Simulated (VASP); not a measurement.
# C2H2 on Si(100), buckled dimers, part 3 of 10

Wanted: the adsorption energy and geometry of C2H2 on Si(100), buckled dimers. The molecule starts over a dimer site, flat.

VASP 6.6.1, plane waves and PAW; the level of theory is named at each step.

So far. Step 2 (Surface relaxation): The run ended after 19 ionic steps, 1.097 eV below its first step, once the forces on the free atoms met EDIFFG = -0.03.

## Step 3: Potential and states of the slab (continued)

Level of this step: PBE with D3(BJ); plane waves and PAW (Si, H) (VASP).

Electrostatic potential energy in the cb plane at fractional x = 0.000, with atoms of Si and H within 0.2 Å of it. With pseudopotentials it is smooth inside the atoms' cores, unlike the true potential.

Values in eV, 11 rows by 16 columns, each cell a mean:
```
  4   4   4   4   4   4   3  -6 -52 -14   2   2  -1 -25 -34   0
  4   4   4   4   4   4   3 -14  -5  -1   2   0 -21 -12  -2   2
  4   4   4   4   4   4   3   0   2   2   2  -3 -62 -37   1   3
  4   4   4   4   4   4   3 -12  -2   1   2  -1 -33 -18   0   2
  4   4   4   4   4   4   3  -8 -39 -10   2   2  -2 -17 -23   1
  4   4   4   4   4   4   3  -7 -70 -22   2   2   0 -43 -56  -1
  4   4   4   4   4   4   3 -11 -23  -5   2   0  -5 -17 -23   1
  4   4   4   4   4   4   3  -7   0   1   2  -7 -56 -14   0   2
  4   4   4   4   4   4   3  -3   1   2   2  -8 -66 -17   0   2
  4   4   4   4   4   4   3 -13 -12  -3   2  -1 -11 -12 -14   1
  4   4   4   4   4   4   3  -7 -65 -19   2   2   0 -41 -54  -1
```
Columns run along c (16.0 Å, from fractional 0.00 to 0.65 of the cell; values clipped at the 3rd and 97th percentile), rows up along b (7.7 Å). Atoms in or near the plane, at fractional coordinates: Si at (0.34, 0.00), Si at (0.34, 0.50), Si at (0.50, 0.25), Si at (0.51, 0.75), Si at (0.56, 0.01), Si at (0.56, 0.49), H at (0.30, 0.14), H at (0.30, 0.86), H at (0.30, 0.64), H at (0.30, 0.36).

Valence density in the cb plane at fractional x = 0.000, with atoms of Si and H within 0.2 Å of it. It is the smooth field of the valence electrons, not physical close to the nuclei.

Ten steps, logarithmic in the rise over the least value, from '0' (-0.1 e/Å³) to '9' (1.4 e/Å³), each cell a mean:
```
44444444444444444456787567765444455677667655
44444444444444444456898776655445556778776654
44444444444444444457998766554455567788766544
44444444444444444456887655544455677777765444
44444444444444444455666554444556775477655444
44444444444444444455666554444556775477655444
44444444444444444456887655544455677777765444
44444444444444444457998766555455567788766544
44444444444444444456898776655444556778776654
44444444444444444456787567765444455677667655
44444444444444444455777257765444455676357765
44444444444444444456788767655444556777667665
44444444444444444457998776655555567788777655
44444444444444444457998765554556677787766554
44444444444444444456776555444556766777655544
44444444444444444445666554444556760577655544
44444444444444444456776655444556766777655554
44444444444444444457998765554556677787766554
44444444444444444457998766655555567788777655
44444444444444444456788767655444556777667665
44444444444444444455676157765444455676257765
```
Columns run along c (16.0 Å, from fractional 0.00 to 0.65 of the cell), rows up along b (7.7 Å). Atoms in or near the plane, at fractional coordinates: Si at (0.34, 0.00), Si at (0.34, 0.50), Si at (0.50, 0.25), Si at (0.51, 0.75), Si at (0.56, 0.01), Si at (0.56, 0.49), H at (0.30, 0.14), H at (0.30, 0.86), H at (0.30, 0.64), H at (0.30, 0.36).

The map of layer states is cut here 0.5 eV above the Fermi level, so it leaves out the states above that.

The vacuum level lies 5.14 eV above the highest filled level at the upper face; the two faces differ by 0.08 eV, the step that the slab's dipole of 0.026 e·Å makes.

VASP counts the dipole in electrons times Å, so a positive number points the physical dipole along −c.

The program found no field-free point at its default tolerance, but its printed level agrees with the flat part of the planar average.

## Step 4: The free molecule

This step: PBE with D3(BJ); plane waves and PAW (H, C) (VASP 6.6.1).

System of this step: HC (C2H2). The cell holds 4 atoms: 2 H and 2 C. Cell: a = 11.000 Å, b = 15.500 Å, c = 12.000 Å, α = 90.0°, β = 90.0°, γ = 90.0°. Vacuum lies along a, b and c.

The adsorption energy needs the molecule on its own, relaxed in a large box with the same cutoff and functional.

Input file INCAR:

```
SYSTEM = HC
PREC = Normal
ENCUT = 400
EDIFF = 1E-05
NELM = 120
ISMEAR = 0
SIGMA = 0.01
LREAL = Auto
ALGO = Fast
GGA = PE
IVDW = 12
NBANDS = 11
LORBIT = 11
LWAVE = .FALSE.
LCHARG = .FALSE.
NCORE = 8
LASPH = .TRUE.
IBRION = 2
NSW = 40
ISIF = 2
EDIFFG = -0.03
POTIM = 0.4
MAXMIX = 40
ISYM = 0
```

Input file POSCAR:

```
HC
1.0
   11.0000000000      0.0000000000      0.0000000000
    0.0000000000     15.5000000000      0.0000000000
    0.0000000000      0.0000000000     12.0000000000
H C
2 2
Direct
    0.5000000000      0.3920006400      0.5000000000
    0.5000000000      0.6079993600      0.5000000000
    0.5000000000      0.5392309700      0.5000000000
    0.5000000000      0.4607690300      0.5000000000
```

Input file KPOINTS:

```
Automatic mesh
0
Gamma
1 1 1
0 0 0
```

The projector-augmented-wave data sets are H and C (PBE family, release 64).

Started as:

```
$ mpirun -np 8 vasp_gam
```

Output:

```text
[banner, memory and clock lines left out]
running    8 mpi-ranks, on    1 nodes
 distrk:  each k-point on    8 cores,    1 groups
 distr:  one band on    8 cores,    1 groups

 POSCAR found type information on POSCAR H C
 POSCAR found :  2 types and       4 ions
 [... a notice as in an earlier step ...]

|                                                                             |
|               ----> ADVICE to this user running VASP <----                  |
|                                                                             |
|     You have a (more or less) 'small supercell' and for smaller cells       |
|     it is recommended to use the reciprocal-space projection scheme!        |
|     The real-space optimization is not efficient for small cells and it     |
|     is also less accurate ...                                               |
|     Therefore, set LREAL=.FALSE. in the INCAR file.                         |
|                                                                             |

 LDA part: xc-table for (Slater+PW92), standard interpolation
 POSCAR, INCAR and KPOINTS ok, starting setup
 FFT: planning ... GRIDC
 FFT: planning ... GRID_SOFT
 FFT: planning ... GRID
 WAVECAR not read
 entering main loop
       N       E                     dE             d eps       ncg     rms          rms(c)
DAV:   1     0.841028573517E+02    0.84103E+02   -0.18716E+03    30   0.360E+02
DAV:   2     0.155159894907E+02   -0.68587E+02   -0.68303E+02    33   0.707E+01
DAV:   3    -0.225696992260E+02   -0.38086E+02   -0.37953E+02    36   0.701E+01
DAV:   4    -0.263306809754E+02   -0.37610E+01   -0.37587E+01    28   0.270E+01
DAV:   5    -0.264037078154E+02   -0.73027E-01   -0.73025E-01    28   0.534E+00    0.899E+00
RMM:   6    -0.235561054261E+02    0.28476E+01   -0.36504E+00    22   0.102E+01    0.463E+00
RMM:   7    -0.229900496825E+02    0.56606E+00   -0.40334E+00    22   0.103E+01    0.199E+00
RMM:   8    -0.230480637094E+02   -0.58014E-01   -0.10014E+00    22   0.536E+00    0.140E+00
RMM:   9    -0.229359972248E+02    0.11207E+00   -0.15420E-01    22   0.231E+00    0.486E-01
RMM:  10    -0.229347500192E+02    0.12472E-02   -0.94224E-02    22   0.160E+00    0.950E-02
RMM:  11    -0.229381410427E+02   -0.33910E-02   -0.15921E-02    23   0.702E-01    0.776E-02
RMM:  12    -0.229449595204E+02   -0.68185E-02   -0.26947E-02    22   0.782E-01    0.240E-01
RMM:  13    -0.229463927084E+02   -0.14332E-02   -0.60193E-03    22   0.412E-01    0.102E-01
RMM:  14    -0.229473295583E+02   -0.93685E-03   -0.25674E-03    22   0.268E-01    0.302E-02
RMM:  15    -0.229494727212E+02   -0.21432E-02   -0.75782E-04    22   0.154E-01    0.104E-02
RMM:  16    -0.229507357593E+02   -0.12630E-02   -0.10123E-03    22   0.153E-01    0.380E-02
RMM:  17    -0.229509965943E+02   -0.26084E-03   -0.15945E-04    22   0.673E-02    0.144E-02
RMM:  18    -0.229511184852E+02   -0.12189E-03   -0.27690E-04    22   0.724E-02    0.138E-02
RMM:  19    -0.229511513890E+02   -0.32904E-04   -0.35242E-05    21   0.323E-02    0.279E-03
RMM:  20    -0.229511780755E+02   -0.26687E-04   -0.92069E-06    17   0.140E-02    0.210E-03
RMM:  21    -0.229511904877E+02   -0.12412E-04   -0.36908E-06    17   0.933E-03    0.317E-03
RMM:  22    -0.229511972808E+02   -0.67930E-05   -0.13407E-06    17   0.631E-03
   1 F= -.22987031E+02 E0= -.22987031E+02  d E =-.229870E+02
 curvature:   0.00 expect dE= 0.000E+00 dE for cont linesearch  0.000E+00
 trial: gam= 0.00000 g(F)=  0.953E-01 g(S)=  0.000E+00 ort = 0.000E+00 (trialstep = 0.100E+01)
 search vector abs. value=  0.953E-01
 bond charge predicted
       N       E                     dE             d eps       ncg     rms          rms(c)
DAV:   1    -0.226073057594E+02    0.34388E+00   -0.13125E+01    25   0.276E+01    0.162E+00
RMM:   2    -0.227368762915E+02   -0.12957E+00   -0.70136E-01    22   0.482E+00    0.207E+00
RMM:   3    -0.224952645187E+02    0.24161E+00   -0.10381E+00    22   0.515E+00    0.344E-01
RMM:   4    -0.225335182297E+02   -0.38254E-01   -0.11805E-01    22   0.231E+00    0.145E-01
RMM:   5    -0.225389434734E+02   -0.54252E-02   -0.27085E-02    24   0.912E-01    0.121E-01
RMM:   6    -0.225401903137E+02   -0.12468E-02   -0.15168E-03    22   0.280E-01    0.887E-02
RMM:   7    -0.225409324948E+02   -0.74218E-03   -0.21492E-03    22   0.235E-01    0.402E-02
RMM:   8    -0.225412632587E+02   -0.33076E-03   -0.25372E-04    22   0.108E-01    0.232E-02
RMM:   9    -0.225414905706E+02   -0.22731E-03   -0.69734E-05    20   0.478E-02    0.197E-02
RMM:  10    -0.225415413159E+02   -0.50745E-04   -0.27707E-05    20   0.275E-02    0.222E-02
RMM:  11    -0.225415554311E+02   -0.14115E-04   -0.10541E-04    22   0.484E-02    0.292E-03
RMM:  12    -0.225415731828E+02   -0.17752E-04   -0.56515E-05    21   0.413E-02    0.103E-02
RMM:  13    -0.225415759860E+02   -0.28031E-05   -0.42935E-06    17   0.140E-02
   2 F= -.22577499E+02 E0= -.22577499E+02  d E =0.409533E+00
 trial-energy change:    0.409533  1 .order    0.441250   -0.095322    0.977821
 step:   0.1056(harm=  0.0888)  dis= 0.00446  next Energy=   -22.992100 (dE=-0.507E-02)
 bond charge predicted
       N       E                     dE             d eps       ncg     rms          rms(c)
DAV:   1    -0.230139839796E+02   -0.47241E+00   -0.10765E+01    22   0.253E+01    0.148E+00
RMM:   2    -0.229523372423E+02    0.61647E-01   -0.26030E-01    22   0.344E+00    0.230E-01
RMM:   3    -0.229549749794E+02   -0.26377E-02   -0.39941E-02    22   0.141E+00    0.427E-02
RMM:   4    -0.229560619557E+02   -0.10870E-02   -0.95570E-03    22   0.687E-01    0.323E-02
RMM:   5    -0.229562629318E+02   -0.20098E-03   -0.21383E-03    23   0.334E-01    0.404E-02
RMM:   6    -0.229562837838E+02   -0.20852E-04   -0.55107E-04    24   0.151E-01    0.530E-02
RMM:   7    -0.229561821011E+02    0.10168E-03   -0.24044E-04    22   0.894E-02    0.246E-02
RMM:   8    -0.229561730129E+02    0.90882E-05   -0.23898E-04    22   0.790E-02    0.360E-03
RMM:   9    -0.229561896401E+02   -0.16627E-04   -0.28607E-05    19   0.334E-02    0.939E-03
RMM:  10    -0.229561878900E+02    0.17502E-05   -0.36947E-06    17   0.123E-02
   3 F= -.22992031E+02 E0= -.22992031E+02  d E =-.499943E-02
 curvature:  -0.04 expect dE=-0.271E-05 dE for cont linesearch -0.194E-05
 trial: gam= 0.00000 g(F)=  0.610E-04 g(S)=  0.000E+00 ort =-0.204E-02 (trialstep = 0.821E+00)
 search vector abs. value=  0.610E-04
 reached required accuracy - stopping structural energy minimisation
```

Elapsed: 8.4 s, on 8 MPI ranks of Intel Xeon 6975P-C (Granite Rapids), shared host; peak memory 1.5 GiB.

OUTCAR, selected parts (step 4):

```text
 Found      1 irreducible k-points:

   k-points           NKPTS =      1   k-points in BZ     NKDIM =      1   number of bands    NBANDS=     11

   dimension x,y,z NGX =    54 NGY =   80 NGZ =   60
   dimension x,y,z NGXF=   108 NGYF=  160 NGZF=  120

   ENCUT  =  400.0 eV  29.40 Ry    5.42 a.u.  17.94 25.28 19.57*2*pi/ulx,y,z

   NELECT =      10.0000    total number of electrons

 Edisp (eV)   -0.03592

 E-fermi :  -6.9962

 k-point     1 :       0.0000    0.0000    0.0000
  band No.  band energies     occupation
      1     -18.5023      2.00000
      2     -13.9175      2.00000
      3     -12.0491      2.00000
      4      -7.0781      2.00000
      5      -7.0776      2.00000
      6      -0.3339      0.00000
      7      -0.3313      0.00000
      8      -0.2654      0.00000
      9       0.1313      0.00000
     10       0.4448      0.00000
    ...

 Edisp (eV)   -0.03584

  Total      -0.44763    -0.40152    -0.44552     0.00000     0.00001     0.00000
  in kB      -0.35053    -0.31442    -0.34888     0.00000     0.00001     0.00000
  external pressure =       -0.34 kB  Pullay stress =        0.00 kB

  energy-cutoff  :      400.00
  volume of cell :     2046.00
      direct lattice vectors                 reciprocal lattice vectors
    11.000000000  0.000000000  0.000000000     0.090909091  0.000000000  0.000000000
     0.000000000 15.500000000  0.000000000     0.000000000  0.064516129  0.000000000
     0.000000000  0.000000000 12.000000000     0.000000000  0.000000000  0.083333333

 POSITION                                       TOTAL-FORCE (eV/Angst)
 -----------------------------------------------------------------------------------
      5.50000      6.07524      6.00000        -0.000002      0.018778      0.000012
      5.50000      9.42476      6.00000        -0.000002     -0.018727      0.000011
      5.50000      8.35362      6.00000         0.000002      0.020923     -0.000010
      5.50000      7.14638      6.00000         0.000002     -0.020974     -0.000014
 -----------------------------------------------------------------------------------
    total drift:                                0.000009     -0.000056      0.000068

  FREE ENERGIE OF THE ION-ELECTRON SYSTEM (eV)
  ---------------------------------------------------
  free  energy   TOTEN  =       -22.9920308711 eV

  energy  without entropy=      -22.9920308711  energy(sigma->0) =      -22.99203087

 total charge
# of ion       s       p       d       tot
------------------------------------------
    1        0.623   0.051   0.000   0.673
    2        0.623   0.051   0.000   0.673
    3        0.907   1.749   0.000   2.656
    4        0.907   1.749   0.000   2.656
--------------------------------------------------
tot          3.060   3.599   0.000   6.659

[... 1 part as in an earlier step ...]

[... 3 further parts left out ...]
```

CONTCAR:

```
HC
   1.00000000000000
    11.0000000000000000    0.0000000000000000    0.0000000000000000
     0.0000000000000000   15.5000000000000000    0.0000000000000000
     0.0000000000000000    0.0000000000000000   12.0000000000000000
  H               C
     2     2
Direct
     0.4999999994141598    0.3919512228921803    0.5000000017094381
     0.4999999990959521    0.6080487780950055    0.5000000019342037
     0.5000000005270852    0.5389430688874524    0.4999999990980850
     0.5000000009628029    0.4610569301253619    0.4999999972582732
```

Relaxation path:

```csv
step,energy less that of the first step (eV),largest force (eV/Å)
1,0.0000,1.0953
2,0.4095,11.2996
3,-0.0050,0.0210
```

This step gave:

| Property | Result |
| --- | --- |
| electronic cycles | 45 |
| electrons | 10 |
| free energy (TOTEN) | -22.99 eV |
| gap between the highest filled and lowest empty level | 6.744 eV |

The run ended after 3 ionic steps, 0.005 eV below its first step, once the forces on the free atoms met EDIFFG = -0.03.

Energy at zero smearing: -22.99203 eV.

[end of part 3 of 10]

[Lines on the potential files, build, host, timing and source positions are cut from VASP's logs without a mark.]

[Logs are printed without paths, hosts, clocks, repeated set-up lines and the standing remarks that a program may print on its own settings, such as how far it seeks lower states.]

[Hosts, paths, dates, database ids (printed as entryN), source tags and the programs' standing remarks are cut or masked in the printed files.]

[Runs that stopped without an error message from VASP are left out.]

[In band tables of VASP the shares of atoms and orbitals are scaled to a sum of 1 inside the atoms' spheres.]
